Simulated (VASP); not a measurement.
# TaZnS2Br2 in VASP: single point with PBEsol+D3(BJ)

Aim: the single point of TaZnS2Br2 with PBEsol+D3(BJ).

Everything below comes from runs of VASP 6.6.1. Logs are shortened: lines on timing, memory, paths and dates and some standing lists are left out, and cuts for length are marked.

## Step 1: The cell of the first run

The cell holds a slab with vacuum, 6 atoms: a = 3.449 Å, b = 3.449 Å, c = 26.898 Å, α = 90.00°, β = 90.00°, γ = 120.00°.

## Step 2: Single point, PBEsol+D3(BJ)

Input file INCAR:

```
ALGO = Normal
DIPOL = 0.5 0.5 0.498
EDIFF = 1E-6
EFIELD = 0.1
ENCUT = 520
GGA = PS
IDIPOL = 3
ISIF = 2
ISMEAR = -1
IVDW = 12
LASPH = T
LCHARG = T
LDIPOL = T
LELF = T
LREAL = F
LVACPOTAV = T
LVHAR = T
LWAVE = F
NBANDS = 34
NELM = 80
PREC = Accurate
SIGMA = 0.05
```

Input file KPOINTS:

```
k-points
0
Gamma
  12 12 1
```

Input file POSCAR:

```
TaZnS2Br2
1.0
    3.4489063475      0.0000000000      0.0000000000
   -1.7244531738      2.9868405122      0.0000000000
    0.0000000000      0.0000000000     26.8978351404
S Ta Br Zn
2 1 2 1
Direct
    0.6666666667      0.3333333333      0.3345481774
    0.3333333333      0.6666666667      0.4440529128
    0.0000000000      0.0000000000      0.3894174604
    0.6666666667      0.3333333333      0.5493494348
    0.3333333333      0.6666666667      0.6655055831
    0.0000000000      0.0000000000      0.6071827830
```

Potentials or basis: VASP PAW PBE potentials, release 64 (S, Ta_pv, Br, Zn).

Command:

```console
$ cat potpaw_PBE.64/S/POTCAR potpaw_PBE.64/Ta_pv/POTCAR potpaw_PBE.64/Br/POTCAR potpaw_PBE.64/Zn/POTCAR > POTCAR
$ mpirun -np 1 vasp_std > vasp.out
```

OUTCAR:

```text
EDIFF = 1E-6
   ENCUT = 520
   GGA = PS
   ISIF = 2
   ISMEAR = -1
   IVDW = 12
   LASPH = T
   LREAL = F
   NELM = 80
   PREC = Accurate
 IVDW          = 12

 ion  position               nearest neighbor table
   1  0.667  0.333  0.335-   3 2.48   3 2.48   3 2.48
   2  0.333  0.667  0.444-   3 2.47   3 2.47   3 2.47
   3  0.000  0.000  0.389-   2 2.47   2 2.47   2 2.47   1 2.48   1 2.48   1 2.48
   4  0.667  0.333  0.549-   6 2.53   6 2.53   6 2.53
   5  0.333  0.667  0.666-   6 2.53   6 2.53   6 2.53
   6  0.000  0.000  0.607-   4 2.53   4 2.53   4 2.53   5 2.53   5 2.53   5 2.53

  LATTYP: Found a hexagonal cell.
 ALAT       =     3.4489063475
 C/A-ratio  =     7.7989462253

  Lattice vectors:

 A1 = (   3.4489063475,   0.0000000000,   0.0000000000)
 A2 = (  -1.7244531738,   2.9868405122,   0.0000000000)
 A3 = (   0.0000000000,   0.0000000000,  26.8978351404)

Analysis of symmetry for initial positions (statically):
=====================================================================
 Subroutine PRICEL returns:
 Original cell was already a primitive cell.

 Routine SETGRP: Setting up the symmetry group for a
 hexagonal supercell.

 Subroutine GETGRP returns: Found  6 space group operations
 (whereof  6 operations were pure point group operations)
 out of a pool of 24 trial point group operations.

The static configuration has the point symmetry C_3v.

Analysis of symmetry for dynamics (positions and initial velocities):
=====================================================================
 An external electric field (EFIELD) may reduce the allowed symmetry operations
 Subroutine PRICEL returns:
 Original cell was already a primitive cell.

 Routine SETGRP: Setting up the symmetry group for a
 hexagonal supercell.

 Subroutine GETGRP returns: Found  6 space group operations
 (whereof  6 operations were pure point group operations)
 out of a pool of 24 trial point group operations.

The dynamic configuration has the point symmetry C_3v.

 Subroutine INISYM returns: Found  6 space group operations
 (whereof  6 operations are pure point group operations),
 and found     1 'primitive' translations

----------------------------------------------------------------------------------------

                                     Primitive cell

  volume of cell :     277.0836

  direct lattice vectors                    reciprocal lattice vectors
     3.448906347  0.000000000  0.000000000     0.289946986  0.167400970  0.000000000
    -1.724453174  2.986840512  0.000000000     0.000000000  0.334801941  0.000000000
     0.000000000  0.000000000 26.897835140     0.000000000  0.000000000  0.037177713

  length of vectors
     3.448906347  3.448906348 26.897835140     0.334801941  0.334801941  0.037177713

  position of ions in fractional coordinates (direct lattice)
     0.666666667  0.333333333  0.334548177
     0.333333333  0.666666667  0.444052913
     0.000000000  0.000000000  0.389417460
     0.666666667  0.333333333  0.549349435
     0.333333333  0.666666667  0.665505583
     0.000000000  0.000000000  0.607182783

  ion indices of the primitive-cell ions
   primitive index   ion index
                 1           1
                 2           2
                 3           3
                 4           4
                 5           5
                 6           6

----------------------------------------------------------------------------------------

 KPOINTS: k-points

Automatic generation of k-mesh.
 Grid dimensions read from file:
 generate k-points for:   12   12    1

 Generating k-lattice:

  Cartesian coordinates                     Fractional coordinates (reciprocal lattice)
     0.024162249  0.013950081  0.000000000     0.083333333  0.000000000  0.000000000
     0.000000000  0.027900162  0.000000000     0.000000000  0.083333333  0.000000000
     0.000000000  0.000000000  0.037177713     0.000000000  0.000000000  1.000000000

  Length of vectors
     0.027900162  0.027900162  0.037177713

  Shift w.r.t. Gamma in fractional coordinates (k-lattice)
     0.000000000  0.000000000  0.000000000

 Subroutine IBZKPT returns following result:
 ===========================================

 Found     19 irreducible k-points:

 Following reciprocal coordinates:
            Coordinates               Weight
  0.000000  0.000000  0.000000      1.000000
  0.083333  0.000000  0.000000      6.000000
  0.166667  0.000000  0.000000      6.000000
  0.250000  0.000000  0.000000      6.000000
  0.333333  0.000000  0.000000      6.000000
  0.416667 -0.000000  0.000000      6.000000
[... 11 lines left out ...]
  0.333333  0.250000  0.000000     12.000000
  0.333333  0.333333  0.000000      2.000000
   k-points           NKPTS =     19   k-points in BZ     NKDIM =     19   number of bands    NBANDS=     34
   number of dos      NEDOS =    301   number of ions     NIONS =      6
   total plane-waves  NPLWV = 156800
   dimension x,y,z NGX =    28 NGY =   28 NGZ =  200
   dimension x,y,z NGXF=    56 NGYF=   56 NGZF=  400
   ions per type =               2   1   2   1
   NGX,Y,Z   is equivalent  to a cutoff of  13.50, 13.50, 12.36 a.u.
   NGXF,Y,Z  is equivalent  to a cutoff of  26.99, 26.99, 24.72 a.u.
 SYSTEM =  unknown system
   PREC   = accura    normal or accurate (medium, high low for compatibility)
   ISTART =      0    job   : 0-new  1-cont  2-samecut
   ICHARG =      2    charge: 1-file 2-atom 10-const
   ISPIN  =      1    spin polarized calculation?
   LNONCOLLINEAR =      F non collinear calculations
   LSORBIT =      F    spin-orbit coupling
   LASPH  =      T    aspherical Exc in radial PAW
   ENCUT  =  520.0 eV  38.22 Ry    6.18 a.u.   6.41  6.41 50.01*2*pi/ulx,y,z
   NELM   =     80;   NELMIN=  2; NELMDL= -5     # of ELM steps
   EDIFF  = 0.1E-05   stopping-criterion for ELM
   LREAL  =      F    real-space projection
   EDIFFG = 0.1E-04   stopping-criterion for IOM
   NSW    =      0    number of steps for IOM
   IBRION =     -1    ionic relax: 0-MD 1-quasi-New 2-CG
   NFREE  =      0    steps in history (QN), initial steepest desc. (CG)
   ISIF   =      2    stress and relaxation
   ISYM   =      2    0-nonsym 1-usesym 2-fastsym
   POTIM  = 0.5000    time-step for ionic-motion
   TEBEG  =    0.0;   TEEND  =   0.0 temperature during run
   PSTRESS=    0.0 pullay stress
   NELECT =      49.0000    total number of electrons
   NUPDOWN=      -1.0000    fix difference up-down
   EMIN   =  10.00;   EMAX   =-10.00  energy-range for DOS
   EFERMI =   0.00;   METHOD = LEGACY
   ISMEAR =    -1;   SIGMA  =   0.05  broadening in eV -4-tet -1-fermi 0-gaus
   EFERMI_NEDOS =   21; number of points for ismear=-14 and -15
   IALGO  =     38    algorithm
   IMIX   =      4    mixing-type and parameters
     AMIX     =   0.40;   BMIX     =  1.00
     AMIX_MAG =   1.60;   BMIX_MAG =  1.00
  volume/ion in A,a.u.               =      46.18       311.64
  Fermi-wavevector in a.u.,A,eV,Ry     =   0.918904  1.736476 11.488539  0.844384
  Thomas-Fermi vector in A             =   2.044038
   LORBIT       =      0    0 simple, 1 ext, 2 COOP (PROOUT), +10 PAW based schemes
   GGA     = PS    functional components
   LHFCALC =     F    Hartree Fock is set to
   AEXX    =    0.0000 exact exchange contribution
   IVDW    =    12    specifies the selected vdW correction
   LEPSILON=     F    determine dielectric tensor
   LRPA    =     F    only Hartree local field effects (RPA)
 non-spin polarized calculation
  energy-cutoff  :      520.00
  volume of cell :      277.08
 maximum number of plane-waves:      7527
 NGX is ok and might be reduce to    28
   NGX = 13   NGY = 13   NGZ =101

 number of electron      48.9999996 magnetization

 dipolmoment           0.000000      0.000000      0.042305 electrons x Angstroem

 Free energy of the ion-electron system (eV)
  ---------------------------------------------------
  ext. energy  EPLUGINS =         0.00000000
  ---------------------------------------------------
  free energy    TOTEN  =       -31.86718460 eV

  energy without entropy =      -31.85394659  energy(sigma->0) =      -31.86056559

 E-fermi :  -0.8144     XC(G=0):  -4.9232

 val. band max:       -0.8953715257   @ k =   0.0000   0.0000   0.0000
 cond. band min:      -0.7925054450   @ k =   0.1667   0.0833   0.0000
 fundamental gap:      0.1028660807
 Fermi energy:        -0.8143990861

 k-point     1 :       0.0000    0.0000    0.0000
  band No.  band energies     occupation
      1     -36.2431      2.00000
      2     -36.2431      2.00000
      3     -36.2138      2.00000
      4     -17.6662      2.00000
      5     -16.9702      2.00000
      6     -15.4790      2.00000
[... 26 lines left out ...]
     33       3.8579      0.00000
     34       4.3044      0.00000

 k-point     2 :       0.0833    0.0000    0.0000
  band No.  band energies     occupation
      1     -36.2579      2.00000
      2     -36.2465      2.00000
      3     -36.2111      2.00000
      4     -17.6034      2.00000
      5     -16.9279      2.00000
      6     -15.3827      2.00000
[... 26 lines left out ...]
     33       4.0969      0.00000
     34       4.4735      0.00000

 k-point     3 :       0.1667    0.0000    0.0000
  band No.  band energies     occupation
      1     -36.2982      2.00000
      2     -36.2558      2.00000
      3     -36.2035      2.00000
      4     -17.4237      2.00000
      5     -16.8098      2.00000
      6     -15.1102      2.00000
[... 26 lines left out ...]
     33       4.6181      0.00000
     34       4.8846      0.00000
[... 519 lines left out ...]
 k-point    18 :       0.3333    0.2500    0.0000
  band No.  band energies     occupation
      1     -36.4204      2.00000
      2     -36.3581      2.00000
      3     -36.1689      2.00000
      4     -16.3508      2.00000
      5     -16.2516      2.00000
      6     -13.7972      2.00000
[... 26 lines left out ...]
     33       5.5850      0.00000
     34       6.3376      0.00000

 k-point    19 :       0.3333    0.3333    0.0000
  band No.  band energies     occupation
      1     -36.3940      2.00000
      2     -36.3935      2.00000
      3     -36.1675      2.00000
      4     -16.2954      2.00000
      5     -16.2326      2.00000
      6     -13.7124      2.00000
[... 26 lines left out ...]
     33       5.4406      0.00000
     34       6.7245      0.00000

------------------------ aborting loop because EDIFF is reached ----------------------------------------

 Edisp (eV)   -1.54473

 E8    (eV) :    -1.0099

  FORCE on cell =-STRESS in cart. coord.  units (eV):
  Direction    XX          YY          ZZ          XY          YZ          ZX
  --------------------------------------------------------------------------------------
  -------------------------------------------------------------------------------------
  Total       0.11656     0.11656     0.12590    -0.00000    -0.00000     0.00000
  in kB       0.67400     0.67400     0.72799    -0.00000    -0.00000     0.00000
  external pressure =        0.69 kB  Pullay stress =        0.00 kB

 VOLUME and BASIS-vectors are now :
 -----------------------------------------------------------------------------
  energy-cutoff  :      520.00
  volume of cell :      277.08
      direct lattice vectors                 reciprocal lattice vectors
     3.448906347  0.000000000  0.000000000     0.289946986  0.167400970  0.000000000
    -1.724453174  2.986840512  0.000000000     0.000000000  0.334801941  0.000000000
     0.000000000  0.000000000 26.897835140     0.000000000  0.000000000  0.037177713

 POSITION                                       TOTAL-FORCE (eV/Angst)
 -----------------------------------------------------------------------------------
      1.72445      0.99561      8.99862         0.000000      0.000000     -0.021568
     -0.00000      1.99123     11.94406         0.000000     -0.000000      0.020625
      0.00000      0.00000     10.47449        -0.000000     -0.000000     -0.001019
      1.72445      0.99561     14.77631        -0.000000     -0.000000     -0.028885
     -0.00000      1.99123     17.90066        -0.000000     -0.000000      0.029595
      0.00000      0.00000     16.33190        -0.000000     -0.000000      0.001252
 -----------------------------------------------------------------------------------
    total drift:                                0.000000     -0.000000      0.001462

  FREE ENERGIE OF THE ION-ELECTRON SYSTEM (eV)
  ---------------------------------------------------
  free  energy   TOTEN  =       -33.4119116933 eV

  energy  without entropy=      -33.3986736879  energy(sigma->0) =      -33.40529269
```

It took 5.6 min on 1 thread of Intel Xeon Platinum 8259CL at 2.50GHz (Skylake/Cascade Lake), shared host; peak memory 0.52 GiB.

What came out:

```yaml
Free_energy: -33.4119 eV
Largest_force: 0.030 eV/Å
Band_gap_on_the_k_mesh: zero (an odd number of electrons rules out a gap without spin polarisation)
Dispersion_energy_per_atom: -0.257 eV
```

Forces on the atoms (eV/Å):
```
S    0.000  0.000 -0.022
S    0.000  0.000  0.021
Ta   0.000  0.000 -0.001
Br   0.000  0.000 -0.029
Br   0.000  0.000  0.030
Zn   0.000  0.000  0.001
```

Caveat: the PAW data sets were made with another functional, which shifts forces and pressure a little; spin-orbit coupling is left out, which moves the levels of the heavy elements; an odd number of electrons without spin polarisation forces a metal; a magnetic or distorted state may lie lower.
